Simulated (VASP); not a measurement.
Calculation: PBE GGA, VASP's PBE PAW potentials (set 64) (plane waves; VASP).

VASP input:

File POSCAR:
```
Zn8S7Se
1
    0.0000000000     5.4799430738     5.4799430738
    5.4799430738     0.0000000000     5.4799430738
    5.4799430738     5.4799430738     0.0000000000
Zn S Se
8 7 1
Direct
  0.0001291752   0.9996124745   0.0001291752
  0.0102531977   0.9965822674   0.4965822674
  0.0001291752   0.5001291752   0.0001291752
  0.0001291752   0.5001291752   0.4996124745
  0.4965822674   0.9965822674   0.0102531977
  0.4965822674   0.9965822674   0.4965822674
  0.4996124745   0.5001291752   0.0001291752
  0.4965822674   0.5102531977   0.4965822674
  0.1247290877   0.1252709123   0.1247290877
  0.1247290877   0.1252709123   0.6252709123
  0.1250000000   0.6250000000   0.1250000000
  0.1247290877   0.6247290877   0.6252709123
  0.6252709123   0.1252709123   0.1247290877
  0.6252709123   0.6247290877   0.1247290877
  0.6252709123   0.6247290877   0.6252709123
  0.6250000000   0.1250000000   0.6250000000
```

File KPOINTS:
```
Automatic mesh
0
Gamma
4 4 4
0 0 0
```

**INCAR**
```
! general
SYSTEM   =  Zn8S7Se
PREC     =  Accurate
ENCUT    =  400
LREAL    =  Auto
LASPH    =  .True.

! electronic loop
EDIFF    =  1E-6
NELM     =  100
ALGO     =  Normal
LMAXMIX  =  4

! smearing
ISMEAR   =  0
SIGMA    =  0.05

! functional
GGA      =  PE

! output
LWAVE    =  .True.
LCHARG   =  .False.
```

POTCAR, in this order: Zn S Se (PBE.64 set). Program: vasp_std.

Output of the run:

File OUTCAR:
```
 ion  position               nearest neighbor table
   1  0.000  1.000  0.000-  11 2.37   9 2.37  10 2.37  13 2.37
   2  0.010  0.997  0.497-   9 2.35  12 2.35  10 2.35  16 2.44
   3  0.000  0.500  0.000-  11 2.37   9 2.37  12 2.37  14 2.37
   4  0.000  0.500  0.500-  11 2.37  12 2.37  10 2.37  15 2.37
   5  0.497  0.997  0.010-   9 2.35  14 2.35  13 2.35  16 2.44
   6  0.497  0.997  0.497-  10 2.35  13 2.35  15 2.35  16 2.44
   7  0.500  0.500  0.000-  11 2.37  14 2.37  13 2.37  15 2.37
   8  0.497  0.510  0.497-  12 2.35  14 2.35  15 2.35  16 2.44
   9  0.125  0.125  0.125-   2 2.35   5 2.35   1 2.37   3 2.37
  10  0.125  0.125  0.625-   6 2.35   2 2.35   4 2.37   1 2.37
  11  0.125  0.625  0.125-   3 2.37   1 2.37   4 2.37   7 2.37
  12  0.125  0.625  0.625-   2 2.35   8 2.35   4 2.37   3 2.37
  13  0.625  0.125  0.125-   6 2.35   5 2.35   1 2.37   7 2.37
  14  0.625  0.625  0.125-   5 2.35   8 2.35   7 2.37   3 2.37
  15  0.625  0.625  0.625-   6 2.35   8 2.35   7 2.37   4 2.37
  16  0.625  0.125  0.625-   2 2.44   5 2.44   8 2.44   6 2.44
  LATTYP: Found a face centered cubic cell.
 ALAT       =    10.9598861476
 Subroutine PRICEL returns:
 Original cell was already a primitive cell.
 Subroutine GETGRP returns: Found 24 space group operations
The static configuration has the point symmetry C_3v.
 The point group associated with its full space group is T_d .
The dynamic configuration has the point symmetry C_3v.
 Subroutine INISYM returns: Found 24 space group operations
 Subroutine IBZKPT returns following result:
 Found      8 irreducible k-points:

 Following reciprocal coordinates:
            Coordinates               Weight
  0.000000  0.000000  0.000000      1.000000
  0.250000  0.000000  0.000000      8.000000
  0.500000  0.000000  0.000000      4.000000
  0.250000  0.250000  0.000000      6.000000
  0.500000  0.250000  0.000000     24.000000
 -0.250000  0.250000  0.000000     12.000000
  0.500000  0.500000  0.000000      3.000000
 -0.250000  0.500000  0.250000      6.000000
   k-points           NKPTS =      8   k-points in BZ     NKDIM =      8   number of bands    NBANDS=     86
...
```

### OSZICAR
```
       N       E                     dE             d eps       ncg     rms          rms(c)
DAV:   1     0.117118070038E+04    0.11712E+04   -0.55238E+04  1376   0.167E+03
DAV:   2     0.136413746526E+03   -0.10348E+04   -0.98996E+03  1376   0.424E+02
DAV:   3    -0.462016538960E+02   -0.18262E+03   -0.17844E+03  1538   0.162E+02
DAV:   4    -0.569642603912E+02   -0.10763E+02   -0.10692E+02  1584   0.406E+01
DAV:   5    -0.571913903329E+02   -0.22713E+00   -0.22663E+00  1544   0.603E+00    0.187E+01
DAV:   6    -0.537893334474E+02    0.34021E+01   -0.70154E+00  2054   0.424E+01    0.141E+01
DAV:   7    -0.540203295511E+02   -0.23100E+00   -0.93691E+00  1576   0.854E+00    0.634E+00
DAV:   8    -0.538999501702E+02    0.12038E+00   -0.79889E-01  1724   0.761E+00    0.250E+00
DAV:   9    -0.539063843706E+02   -0.64342E-02   -0.14189E-01  1744   0.441E+00    0.621E-01
DAV:  10    -0.539067710742E+02   -0.38670E-03   -0.13118E-02  1642   0.180E+00    0.387E-01
DAV:  11    -0.539072708718E+02   -0.49980E-03   -0.31625E-03  1592   0.304E-01    0.283E-01
DAV:  12    -0.539079770254E+02   -0.70615E-03   -0.89010E-04  1650   0.207E-01    0.534E-02
DAV:  13    -0.539079868597E+02   -0.98343E-05   -0.40326E-04  1672   0.299E-01    0.333E-02
DAV:  14    -0.539080012490E+02   -0.14389E-04   -0.16875E-04  1592   0.919E-02    0.184E-02
DAV:  15    -0.539080061607E+02   -0.49117E-05   -0.34436E-05  1656   0.119E-01    0.908E-03
DAV:  16    -0.539080061561E+02    0.46439E-08   -0.70339E-06  1432   0.311E-02
   1 F= -.53908006E+02 E0= -.53908006E+02  d E =-.583021E-11
```

**OUTCAR**
```
------------------------ aborting loop because EDIFF is reached ----------------------------------------
  FORCE on cell =-STRESS in cart. coord.  units (eV):
  Direction    XX          YY          ZZ          XY          YZ          ZX
  --------------------------------------------------------------------------------------
  Total       -0.1493060     -0.1493060     -0.1493060      0.0000000     -0.0000000     -0.0000000
  in kB       -0.7268246     -0.7268246     -0.7268246      0.0000000     -0.0000000     -0.0000000
  external PRESSURE =      -0.7268246 kB  Pullay stress =       0.0000000 kB
  volume of cell :      329.12
      direct lattice vectors                 reciprocal lattice vectors
     0.000000000  5.479943074  5.479943074    -0.091241824  0.091241824  0.091241824
     5.479943074  0.000000000  5.479943074     0.091241824 -0.091241824  0.091241824
     5.479943074  5.479943074  0.000000000     0.091241824  0.091241824 -0.091241824
 POSITION                                       TOTAL-FORCE (eV/Angst)
 -----------------------------------------------------------------------------------
      5.47853      0.00142      5.47853        -0.008438      0.008438     -0.008438
      8.18246      2.77743      5.51740        -0.004605      0.004605      0.004605
      2.74139      0.00142      2.74139         0.008438      0.008438      0.008438
      5.47853      2.73856      2.74139        -0.008438     -0.008438      0.008438
      5.51740      2.77743      8.18246         0.004605      0.004605     -0.004605
      8.18246      5.44249      8.18246        -0.004605     -0.004605     -0.004605
      2.74139      2.73856      5.47853         0.008438     -0.008438     -0.008438
      5.51740      5.44249      5.51740         0.004605     -0.004605      0.004605
      1.36999      1.36702      1.36999        -0.000000     -0.016690     -0.000000
      4.11293      4.10996      1.36999         0.016690      0.000000     -0.000000
      4.10996      1.36999      4.10996        -0.000000      0.000000     -0.000000
      6.84993      4.10996      4.10699        -0.000000      0.000000     -0.016690
      1.36999      4.10996      4.11293        -0.000000      0.000000      0.016690
      4.10699      4.10996      6.84993        -0.016690      0.000000     -0.000000
      6.84993      6.85290      6.84993        -0.000000      0.016690     -0.000000
      4.10996      6.84993      4.10996        -0.000000      0.000000     -0.000000
 -----------------------------------------------------------------------------------
    total drift:                               -0.000010     -0.000010     -0.000008
  FREE ENERGIE OF THE ION-ELECTRON SYSTEM (eV)
  ---------------------------------------------------
  free  energy   TOTEN  =       -53.9080061561 eV

  energy  without entropy=      -53.9080061561  energy(sigma->0) =      -53.90800616
```
(Selected blocks of OUTCAR.)

File OUTCAR:
```
 val. band max:        1.8688365725   @ k =   0.0000   0.0000   0.0000

 cond. band min:       3.7064860457   @ k =   0.0000   0.0000   0.0000


 Fermi energy:         2.0881509086

 k-point     1 :       0.0000    0.0000    0.0000
  band No.  band energies     occupation
      1     -11.1695      2.00000
      2     -10.3096      2.00000
      3     -10.3096      2.00000
      4     -10.3096      2.00000
      5     -10.2829      2.00000
      6     -10.0211      2.00000
      7     -10.0211      2.00000
      8      -9.9856      2.00000
      9      -4.4572      2.00000
     10      -4.4572      2.00000
     11      -4.4572      2.00000
     12      -4.4530      2.00000
     13      -4.4530      2.00000
     14      -4.4530      2.00000
     15      -4.3610      2.00000
     16      -4.3610      2.00000
     17      -4.3476      2.00000
     18      -4.3476      2.00000
     19      -4.3476      2.00000
     20      -4.3226      2.00000
     21      -4.3226      2.00000
     22      -4.3226      2.00000
     23      -4.1421      2.00000
     24      -4.1421      2.00000
     25      -4.1421      2.00000
     26      -4.1295      2.00000
     27      -4.1295      2.00000
     28      -4.1295      2.00000
     29      -4.0073      2.00000
     30      -4.0073      2.00000
     31      -3.9775      2.00000
     32      -3.9775      2.00000
     33      -3.9775      2.00000
     34      -3.9703      2.00000
     35      -3.9703      2.00000
     36      -3.9703      2.00000
     37      -3.9582      2.00000
     38      -3.9582      2.00000
     39      -3.9195      2.00000
     40      -3.9195      2.00000
     41      -3.9195      2.00000
     42      -3.8290      2.00000
     43      -3.8055      2.00000
     44      -3.8005      2.00000
     45      -3.8005      2.00000
     46      -3.8005      2.00000
     47      -3.7831      2.00000
     48      -3.7831      2.00000
     49      -3.4062      2.00000
     50      -3.2741      2.00000
     51      -3.2741      2.00000
...
```
